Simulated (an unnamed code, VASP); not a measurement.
# Ni (free-standing square Ni monolayer, spacing 2.778 A): VASP beside the unnamed code

Aim: how closely do two programs agree when they are given the same cell, functional and k mesh?

Program: the unnamed code. Level of theory: plane waves, with VASP 6.6.1 beside it; single point at PBE. Results are calculated unless marked as measured.

**1. The structure**

The cell holds 1 atom: 1 Ni. Its edges and angles: a = 2.778 Å, b = 2.778 Å, c = 14.000 Å, α = 90.0°, β = 90.0°, γ = 90.0°. Model lattice. Vacuum lies along c.

Coordinates:

```
Ni
1.0
     2.77800    0.00000    0.00000
     0.00000    2.77800    0.00000
     0.00000    0.00000   14.00000
Ni
1
Cartesian
  0.0000 0.0000 7.0000
```

**2. VASP: single point, PBE**

With cell and atoms fixed, the geometry can't cause a difference; cores, projectors, grids and the points listed under the comparison can.

Lines of VASP's logs that name or quote its potential files are left out.

Contents of INCAR:

```
SYSTEM = Ni
PREC = Normal
ENCUT = 350
EDIFF = 1E-07
NELM = 150
ISMEAR = 1
SIGMA = 0.1
LREAL = .FALSE.
ALGO = Normal
GGA = PE
NBANDS = 11
ISPIN = 2
MAGMOM = 1
LMAXMIX = 4
LORBIT = 11
LWAVE = .FALSE.
LCHARG = .TRUE.
KPAR = 4
AMIX = 0.2
BMIX = 1E-04
AMIX_MAG = 0.8
BMIX_MAG = 1E-04
LASPH = .TRUE.
```

Contents of POSCAR:

```
Ni
1.0
    2.7780000000      0.0000000000      0.0000000000
    0.0000000000      2.7780000000      0.0000000000
    0.0000000000      0.0000000000     14.0000000000
Ni
1
Direct
    0.0000000000      0.0000000000      0.5000000000
```

Contents of KPOINTS:

```
Automatic mesh
0
Gamma
12 12 1
0 0 0
```

PAW data sets: Ni (PBE family, release 64).

Run with:

```console
$ mpirun -np 4 vasp_std
```

Numbers of over 12 decimals in the logs are rounded to 6 here.

The log of the run:

```text
[banner, memory and clock lines left out]
running    4 mpi-ranks, on    1 nodes
 distrk:  each k-point on    1 cores,    4 groups
 distr:  one band on    1 cores,    1 groups

 POSCAR found type information on POSCAR Ni
 POSCAR found :  1 types and       1 ions
 LDA part: xc-table for (Slater+PW92), standard interpolation
 POSCAR, INCAR and KPOINTS ok, starting setup
 FFT: planning ... GRIDC
 FFT: planning ... GRID_SOFT
 FFT: planning ... GRID
 WAVECAR not read
 entering main loop
       N       E                     dE             d eps       ncg     rms          rms(c)
DAV:   1     0.350894554514E+02    0.35089E+02   -0.27412E+03  1240   0.475E+02
DAV:   2    -0.252990983334E+01   -0.37619E+02   -0.36173E+02  1360   0.141E+02
DAV:   3    -0.338223552762E+01   -0.85233E+00   -0.84979E+00  1464   0.223E+01
DAV:   4    -0.339046630782E+01   -0.82308E-02   -0.82297E-02  1582   0.261E+00
DAV:   5    -0.339056716448E+01   -0.10086E-03   -0.10085E-03  1424   0.197E-01    0.653E+00
DAV:   6    -0.311072206766E+01    0.27985E+00   -0.43498E+00  1448   0.233E+01    0.323E+00
DAV:   7    -0.307453053839E+01    0.36192E-01   -0.23949E-01  1439   0.553E+00    0.166E+00
DAV:   8    -0.307372704897E+01    0.80349E-03   -0.60155E-02  1304   0.226E+00    0.981E-01
DAV:   9    -0.307859073236E+01   -0.48637E-02   -0.13880E-02  1313   0.952E-01    0.865E-01
DAV:  10    -0.307760853889E+01    0.98219E-03   -0.75442E-03  1286   0.941E-01    0.724E-01
DAV:  11    -0.306663178008E+01    0.10977E-01   -0.16288E-02  1286   0.162E+00    0.486E-01
DAV:  12    -0.307949505999E+01   -0.12863E-01   -0.59157E-03  1286   0.916E-01    0.177E-01
DAV:  13    -0.308020653444E+01   -0.71147E-03   -0.10969E-03  1283   0.343E-01    0.872E-02
DAV:  14    -0.308065391210E+01   -0.44738E-03   -0.26495E-04  1268   0.183E-01    0.402E-02
DAV:  15    -0.308079673691E+01   -0.14282E-03   -0.61130E-05  1265   0.747E-02    0.253E-02
DAV:  16    -0.308081521832E+01   -0.18481E-04   -0.16314E-05  1300   0.367E-02    0.236E-02
DAV:  17    -0.308080427217E+01    0.10946E-04   -0.47615E-05  1282   0.751E-02    0.100E-02
DAV:  18    -0.308082407403E+01   -0.19802E-04   -0.33638E-06  1268   0.178E-02    0.397E-03
DAV:  19    -0.308082935087E+01   -0.52768E-05   -0.64346E-07  1271   0.851E-03    0.942E-04
DAV:  20    -0.308082962096E+01   -0.27009E-06   -0.45056E-08  1234   0.218E-03    0.420E-04
DAV:  21    -0.308082962593E+01   -0.49649E-08   -0.15949E-08  1010   0.124E-03
   1 F= -.30808296E+01 E0= -.30806677E+01  d E =-.485874E-03  mag=     0.9580
```

Hardware: 4 MPI ranks of AMD EPYC 7R43 (Zen 3), shared host.

OUTCAR, selected parts (step 2):

```text
ion  position               nearest neighbor table
   1  0.000  0.000  0.500-

  LATTYP: Found a simple tetragonal cell.
 ALAT       =     2.7780000000
 C/A-ratio  =     5.0395968323

 Subroutine GETGRP returns: Found 16 space group operations
 (whereof 16 operations were pure point group operations)

The static configuration has the point symmetry D_4h.

 Found     28 irreducible k-points:

   k-points           NKPTS =     28   k-points in BZ     NKDIM =     28   number of bands    NBANDS=     11

   dimension x,y,z NGX =    14 NGY =   14 NGZ =   64
   dimension x,y,z NGXF=    28 NGYF=   28 NGZF=  128

   ENCUT  =  350.0 eV  25.72 Ry    5.07 a.u.   4.24  4.24 21.36*2*pi/ulx,y,z

   NELECT =      10.0000    total number of electrons

 k-points in reciprocal lattice and weights: Automatic mesh
   0.00000000  0.00000000  0.00000000       0.007
   0.08333333  0.00000000  0.00000000       0.028
   0.16666667  0.00000000  0.00000000       0.028
   0.25000000  0.00000000  0.00000000       0.028
   0.33333333  0.00000000  0.00000000       0.028
   0.41666667  0.00000000  0.00000000       0.028
   0.50000000  0.00000000  0.00000000       0.014
   0.08333333  0.08333333  0.00000000       0.028
   0.16666667  0.08333333  0.00000000       0.056
[...]
0.50000000  0.41666667  0.00000000       0.028
   0.50000000  0.50000000  0.00000000       0.007

 average (electrostatic) potential at core
       1 -94.1183

 E-fermi :  -3.4084

 spin component 1
 k-point     1 :       0.0000    0.0000    0.0000
  band No.  band energies     occupation
    ...
      2      -5.5502      1.00000
      3      -4.6019      1.00000
      4      -4.5406      1.00000
      5      -4.5406      1.00000
      6      -4.3093      1.00000
      7      -1.7164     -0.00000
      8       1.1717      0.00000
      9       2.3246      0.00000
     10       2.7179      0.00000
     11       5.7892      0.00000

 k-point     2 :       0.0833    0.0000    0.0000
  band No.  band energies     occupation
    ...
      2      -5.5125      1.00000
      3      -4.6115      1.00000
      4      -4.5810      1.00000
      5      -4.5367      1.00000
      6      -4.3384      1.00000
      7      -1.5379     -0.00000
      8       1.3035      0.00000
      9       2.4644      0.00000
     10       2.8479      0.00000
     11       5.9286      0.00000

 k-point     3 :       0.1667    0.0000    0.0000
  band No.  band energies     occupation
    ...
      2      -5.3881      1.00000
      3      -4.7821      1.00000
      4      -4.5260      1.00000
      5      -4.5221      1.00000
      6      -4.4168      1.00000
      7      -1.0382      0.00000
      8       1.6994      0.00000
      9       2.8814      0.00000
     10       3.2384      0.00000
     11       6.3430      0.00000

 k-point     4 :       0.2500    0.0000    0.0000
  band No.  band energies     occupation
    ...
      2      -5.0908      1.00000
      3      -4.9784      1.00000
      4      -4.5213      1.00000
      5      -4.5114      1.00000
      6      -4.4349      1.00000
      7      -0.2770      0.00000
      8       2.3601      0.00000
      9       3.5674      0.00000
     10       3.8841      0.00000
     11       4.9547      0.00000

 k-point     5 :       0.3333    0.0000    0.0000
  band No.  band energies     occupation
    ...
      2      -5.1475      1.00000
      3      -4.6231      1.00000
      4      -4.4968      1.00000
      5      -4.4635      1.00000
      6      -4.2256      1.00000
      7       0.7016      0.00000
      8       2.5713      0.00000
      9       3.3096      0.00000
     10       4.5011      0.00000
     11       4.8283      0.00000

 k-point     6 :       0.4167    0.0000    0.0000
  band No.  band energies     occupation
      1      -5.5383      1.00000
      2      -5.2592      1.00000
      3      -4.6960      1.00000
      4      -4.4861      1.00000
      5      -4.3192      1.00000
      6      -3.0810     -0.00002
      7       0.4865      0.00000
      8       1.8238      0.00000
      9       4.5014      0.00000
     10       5.3260      0.00000
    ...

  Total       -3.2141673     -3.2141673     -0.0430277      0.0000000      0.0000000      0.0000000
  in kB      -47.6635679    -47.6635679     -0.6380664      0.0000000      0.0000000      0.0000000
  external PRESSURE =     -31.9884007 kB  Pullay stress =       0.0000000 kB

  energy-cutoff  :      350.00
  volume of cell :      108.04
      direct lattice vectors                 reciprocal lattice vectors
     2.778000000  0.000000000  0.000000000     0.359971202  0.000000000  0.000000000
     0.000000000  2.778000000  0.000000000     0.000000000  0.359971202  0.000000000
     0.000000000  0.000000000 14.000000000     0.000000000  0.000000000  0.071428571

 POSITION                                       TOTAL-FORCE (eV/Angst)
 -----------------------------------------------------------------------------------
      0.00000      0.00000      7.00000         0.000000      0.000000      0.000000
 -----------------------------------------------------------------------------------
    total drift:                               -0.000000      0.000000      0.000000

  FREE ENERGIE OF THE ION-ELECTRON SYSTEM (eV)
  ---------------------------------------------------
  free  energy   TOTEN  =        -3.0808296259 eV

  energy  without entropy=       -3.0803437517  energy(sigma->0) =       -3.08066767

 total charge
# of ion       s       p       d       tot
------------------------------------------
    1        0.398   0.099   8.267   8.765

 magnetization (x)
# of ion       s       p       d       tot
------------------------------------------
    1       -0.000  -0.007   1.003   0.995

[... 6 further parts left out ...]
```

The cell holds one magnetic atom, so no antiferromagnetic order fits into it.

**3. The unnamed code: single point, PBE**

The unnamed code runs on its default PAW (the set named soft_2) files.

The same cell, functional, mesh and smearing now go to the unnamed code, which takes its cutoff from its data sets.

Contents of input.yaml:

```yaml
crystal:
  lattice:
    - [2.778, 0.0, 0.0]
    - [0.0, 2.778, 0.0]
    - [0.0, 0.0, 14.0]
  atoms:
    - { symbol: Ni, position: [0.0, 0.0, 0.5], spin: 1.0 }
hamiltonian:
  xc: pbe
  pseudopotentials: { kind: paw }
magnetization:
  spin_polarized: true
kpoints:
  mp_grid: { grid: [12, 12, 1] }
scf:
  occupations: { method: methfessel_paxton, width: 0.1 }
  n_extra_bands: 6
output:
  forces: true
  eigenvalues: true
```

Run with:

```console
$ dft run input.yaml --threads 2 --pin off --max-ram 4608MiB --backend cpu --events-out ev --progress --plain --runs-dir out
```

The log of the run:

```text
scf.n_extra_bands = 6 over 9 filled bands (N_el = 18.0): the run solves 15 bands
Engine: dft, aarch64-unknown-linux-gnu
Pseudopotentials: kind: paw
Pseudopotential: Ni, paw, valence charge 18, recommended cutoff 420 eV (normal), Ni.paw
Functional definition: PBE
  parameter kappa = 0.804
  parameter beta = 0.066725
  exchange = pbe_x(kappa = kappa, mu = beta*pi^2/3)
  correlation = pbe_c(beta = beta)
Crystal: 1 atoms, lattice volume = 108.042 Å³
Basis set: ecut = 420 eV, 2147 PW (Γ), exchange–correlation on 40×40×192 points (8 copies of the dense FFT grid, shifted against one another)
Bands: 15, of which v1, the nominal top of the filled ones, is band 9 counted from 1 (8 counted from 0)
Symmetry: 16 space group operations
Space group: P4/mmm (ITA 123), of the structure as read, at distance tolerance 4.8e-5 Å
Magnetic group: BNS 123.339 (UNI 999), of the structure as read, at distance tolerance 4.8e-5 Å
k-points: 28 of 144
Non-local potential: Ni, projectors of the file, l = 0: 3, l = 1: 2, l = 2: 3, l = 3: 1
PAW form: soft (Blöchl's): semilocal exchange-correlation on the pseudo side does not see the compensation charge
PAW one-centre angular grid: Ni, 590 points (default); XC on 64 Gauss nodes
Initial density: superposition of atomic densities (neutral atoms: chi_scale 0, normalization atom)
Starting moments: Σ|m| = 1 μB on 1 of 1 site
Initial wavefunctions: pseudopotential atomic-orbital guess
Functional: x = pbe(κ = 0.804, μ = 0.219515), c = pbe(β = 0.066725)
SCF iter   1: F=—  HF=-5836.257012 eV  |F-HF|=—  |Δ(HF+E_count)|=         —  Δρ=3.07e-2 (↑3.07e-2 ↓1.15e-2)  dr2=1.33e0  dr2_m=1.03e-1  M=1.118 μB ∫|m|=1.144 μB  β_m=0.30  ethr=3.10e-3  ⟨swp⟩=5.3  Hψ=4477  notcnv=0
Mixer restart at iter 1: flushing history
preconditioner: auto → LDOS  [metal: Δε(μ)=0.024 eV  Ē_g=7.870 eV  σ=0.100 eV  W_gap=0.13  n_scr=8 (ndim 8)  ℏωp=11.3 eV  f_vac=0.704  D(μ)=6.85/eV (n_scr^D=78)]
spin=Collinear: LDOS preconditioning applied to the charge; magnetization (m = ρ↑ − ρ↓) channel mixes plain (no charge-response kernel on spin).
SCF iter   2: F=—  HF=-5836.645289 eV  |F-HF|=—  |Δ(HF+E_count)|=   3.88e-1  Δρ=1.72e-2 (↑1.72e-2 ↓5.07e-3)  dr2=3.14e-1  dr2_m=8.00e-2  M=1.156 μB ∫|m|=1.187 μB  β_m=0.47  ethr=3.10e-3  ⟨swp⟩=2.4  Hψ=1810  notcnv=0  defer=68
SCF iter   3: F=—  HF=-5837.121316 eV  |F-HF|=—  |Δ(HF+E_count)|=   4.76e-1  Δρ=6.89e-3 (↑3.60e-3 ↓6.89e-3)  dr2=7.84e-2  dr2_m=6.47e-3  M=1.059 μB ∫|m|=1.125 μB  β_m=0.58  ethr=1.75e-3  ⟨swp⟩=3.0  Hψ=1426  notcnv=0  defer=68
SCF iter   4: F=—  HF=-5837.274207 eV  |F-HF|=—  |Δ(HF+E_count)|=   1.53e-1  Δρ=6.17e-3 (↑1.98e-3 ↓6.17e-3)  dr2=1.46e-2  dr2_m=1.50e-2  M=0.978 μB ∫|m|=1.084 μB  β_m=0.79  ethr=4.36e-4  ⟨swp⟩=2.7  Hψ=1629  notcnv=0  defer=68
SCF iter   5: F=—  HF=-5837.306443 eV  |F-HF|=—  |Δ(HF+E_count)|=   3.22e-2  Δρ=1.50e-3 (↑9.94e-4 ↓1.50e-3)  dr2=2.92e-4  dr2_m=1.35e-3  M=0.959 μB ∫|m|=1.077 μB  β_m=0.78  ethr=8.10e-5  ⟨swp⟩=2.1  Hψ=1547  notcnv=0  defer=72
SCF iter   6: F=—  HF=-5837.306825 eV  |F-HF|=—  |Δ(HF+E_count)|=   3.83e-4  Δρ=2.21e-4 (↑7.72e-5 ↓2.21e-4)  dr2=1.38e-5  dr2_m=1.32e-5  M=0.959 μB ∫|m|=1.075 μB  β_m=0.89  ethr=1.62e-6  ⟨swp⟩=2.2  Hψ=1337  notcnv=0  defer=71
SCF iter   7: F=—  HF=-5837.306843 eV  |F-HF|=—  |Δ(HF+E_count)|=   1.80e-5  Δρ=2.43e-4 (↑7.69e-5 ↓2.43e-4)  dr2=1.96e-5  dr2_m=2.39e-5  M=0.959 μB ∫|m|=1.074 μB  β_m=0.89  ethr=7.67e-8  ⟨swp⟩=2.1  Hψ=1272  notcnv=0  defer=71
SCF iter   8: F=—  HF=-5837.298396 eV  |F-HF|=—  |Δ(HF+E_count)|=         —  Δρ=1.19e-3 (↑3.74e-5 ↓1.19e-3)  dr2=2.60e-4  dr2_m=3.54e-4  M=0.957 μB ∫|m|=1.075 μB  β_m=0.89  ethr=7.67e-8  ⟨swp⟩=2.0  Hψ=1102  notcnv=0  defer=71
Mixer restart at iter 8: flushing history
iteration 8: the input's own smearing fills from here on; a Gaussian of 0.1 eV has filled iterations ahead of it
SCF iter   9: F=—  HF=-5837.298401 eV  |F-HF|=—  |Δ(HF+E_count)|=   4.42e-6  S|Δr|=    0.00e0  Δρ=2.47e-4 (↑9.97e-5 ↓2.47e-4)  dr2=2.31e-5  dr2_m=5.69e-6  M=0.957 μB ∫|m|=1.075 μB  β_m=0.82  ethr=7.67e-8  ⟨swp⟩=2.1  Hψ=1295  notcnv=0  defer=71
SCF iter  10: F=—  HF=-5837.298392 eV  |F-HF|=—  |Δ(HF+E_count)|=   8.64e-6  S|Δr|=    0.00e0  Δρ=1.61e-4 (↑1.46e-5 ↓1.61e-4)  dr2=4.69e-6  dr2_m=7.25e-6  M=0.957 μB ∫|m|=1.075 μB  β_m=0.87  ethr=7.67e-8  ⟨swp⟩=2.4  Hψ=1260  notcnv=0  defer=71
SCF iter  11: F=—  HF=-5837.298393 eV  |F-HF|=—  |Δ(HF+E_count)|=   6.53e-7  S|Δr|=    0.00e0  Δρ=1.06e-4 (↑1.40e-5 ↓1.06e-4)  dr2=2.77e-6  dr2_m=2.66e-6  M=0.957 μB ∫|m|=1.075 μB  β_m=0.94  ethr=2.60e-8  ⟨swp⟩=2.3  Hψ=1012  notcnv=0  defer=71
SCF iter  12: F=—  HF=-5837.298393 eV  |F-HF|=—  |Δ(HF+E_count)|=   5.22e-7  S|Δr|=    0.00e0  Δρ=4.99e-5 (↑1.27e-5 ↓4.99e-5)  dr2=7.61e-7  dr2_m=5.78e-7  M=0.957 μB ∫|m|=1.075 μB  β_m=0.97  ethr=1.54e-8  ⟨swp⟩=2.3  Hψ=1051  notcnv=0  defer=71
SCF iter  13: F=—  HF=-5837.298394 eV  |F-HF|=—  |Δ(HF+E_count)|=   2.45e-7  S|Δr|=    0.00e0  Δρ=2.01e-5 (↑5.62e-6 ↓2.01e-5)  dr2=1.49e-7  dr2_m=8.67e-8  M=0.957 μB ∫|m|=1.075 μB  β_m=0.98  ethr=4.23e-9  ⟨swp⟩=2.4  Hψ=1174  notcnv=0  defer=71
SCF iter  14: F=-5837.298394 eV  HF=-5837.298394 eV  |F-HF|=5.38e-10  |Δ(HF+E_count)|=   4.73e-8  S|Δr|=    0.00e0  Δρ=1.72e-6 (↑7.69e-7 ↓1.72e-6)  dr2=6.72e-10  dr2_m=9.92e-10  M=0.957 μB ∫|m|=1.075 μB  ethr=5.56e-10  ⟨swp⟩=9.5  Hψ=4419  notcnv=0
SCF 1 converged in 14 iterations: F = -5837.298394 eV  dr2 = 6.72e-10
  greatest PAW one-centre occupation: 1.002 electrons in one spin orbital (limit 2), on the Ni atom at site 0 (counted from 0), in its partial waves of l = 1
this state was not tested for a lower state beside it, because cold or Methfessel-Paxton smearing, or corrected tetrahedra, fill the levels in a way that the test cannot read (fill_not_monotonic; see scf.lower_state_search)
SCF converged after 14 iterations
Magnetization: 0.9572 μB (9.4786 up, 8.5214 down)
Absolute magnetization: 1.0752 μB (∫|ρ↑−ρ↓|, with the PAW one-centre terms)
Spin contamination: 0.0173 ħ² per cell (⟨S²⟩ above its minimum at these occupations)
Per-site moments (μB) at R_I (Å): [(1.009879, 1.145925)]
Free energy (F): -5837.298394 eV
Harris-Foulkes:  -5837.298394 eV  (|F-HF|=5.38e-10)
Internal energy: -5837.298128 eV  (E = F + TS)
E sigma→0 (E₀):  -5837.298327 eV
Entropy (-TS):   -0.000265 eV (-0.265 meV/atom)
Fermi energy:    -2.516860 eV
--- Per-component energies (eV) ---
  E_band       = -638.803279
  E_kinetic    = 277.666584
  E_local      = -11480.519056  (includes V_loc(G=0)·N_el)
  E_nonlocal   = 646.901159
  E_hartree    = 5280.450792
  E_xc         = -79.465020
  E_vxc        = -101.990395  (∫ρ·V_xc dr)
  E_paw        = -1638.786056  (= ΣΔE_a)
  E_vpaw       = -541.762819  (= ΣTr[D̂ρ^β])
  E_aug_tail   = 0.000504  (compensation charges beyond the density's cutoff)
  E_ewald      = 1156.452964
  E_smearing   = -0.000265  (= −TS)
  E_closure    = 0.000000  (closes the sum)
  Σ components = -5837.298394   (vs F -5837.298394, Δ=0.00e0)
--- Forces (eV/Å), atoms counted from 1 ---
  atom   1  Ni     0.00000000     0.00000000     0.00000000
  max |Σ_I F_I| component: 1.97e-31 eV/Å
--- Band table (eV; the first three rows and the last of 56) ---
  k-point 0 ↑: bands = [... 5 lower, -4.6740, -3.7220, -3.6596, -3.6596, -3.4316, -0.8461, 2.0574, 3.2021, ... 2 higher]
  k-point 1 ↑: bands = [... 5 lower, -4.6362, -3.7311, -3.7010, -3.6557, -3.4608, -0.6671, 2.1891, 3.3420, ... 2 higher]
  k-point 2 ↑: bands = [... 5 lower, -4.5118, -3.9029, -3.6450, -3.6420, -3.5396, -0.1667, 2.5849, 3.7589, ... 2 higher]
  k-point 27 ↓: bands = [... 5 lower, -2.9786, -2.9786, -2.7122, -2.0941, 2.9567, 2.9567, 5.2877, 7.1786, ... 2 higher]
```

Elapsed: 4.2 s, on 2 threads of Arm Neoverse V1, shared host; peak memory 0.39 GiB; 8 s of CPU time.

**4. Differences**

Known differences besides the PAW data sets themselves: the data sets hold 18 valence electrons in the unnamed code (default PAW (the set named soft_2) files) and 10 in VASP; the cutoff is 420 eV in the unnamed code and 350 eV in VASP (PREC = Normal); site moments are counted in spheres of each program's own size. Total energies have different zeros and are not compared.

Compared:

```tsv
quantity	unnamed code	VASP	difference
total moment (μB)	0.96	0.96	0.00
moment on Ni1 (μB)	1.01	0.99	+0.02
```

**5. Results**

```json
{"difference in moment on Ni1 (single point, PBE)": "0.015 μB"}
```

In words: The difference in moment on Ni1 is 0.015 μB (single point, PBE). Differences of this kind measure data sets and numerical settings, not the functional's error against experiment.

[Lines on the potential files, build, host, timing and source positions are cut from VASP's logs without a mark.]

[Logs are printed without paths, hosts, clocks, repeated set-up lines and the standing remarks that a program may print on its own settings, such as how far it seeks lower states.]

[Hosts, paths, dates, database ids (printed as entryN), source tags and the programs' standing remarks are cut or masked in the printed files.]
